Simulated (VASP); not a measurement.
Consider the following.

```xyz
6
Lattice="4.6527 0.0000 0.0000 0.0000 4.6527 0.0000 0.0000 0.0000 4.6527" Properties=species:S:1:pos:R:3 pbc="T T T"
Ag     3.4895     1.1632     3.4895
Ag     1.1632     3.4895     3.4895
Ag     3.4895     3.4895     1.1632
Ag     1.1632     1.1632     1.1632
O      0.0000     0.0000     0.0000
O      2.3263     2.3263     2.3263
```

All values below come from PBE GGA with D3 dispersion (Becke-Johnson damping), VASP's PBE PAW potentials (set 64) (plane waves; VASP 6.6.1). Numerical set-up: 520 eV cut-off, 7×7×7 Γ-centred mesh, first-order Methfessel-Paxton smearing of 0.10 eV, potentials Ag O.

Question: Give the stress tensor in GPa (positive for a compressed cell).

Answer: 
```
5.87  0.00  0.00
0.00  5.87  0.00
0.00  0.00  5.87
```
The pressure is its mean diagonal, 5.87 GPa.

The compound is Ag2O in the cuprite structure. This cell is one point of a volume scan, at 0.94 of the reference volume.
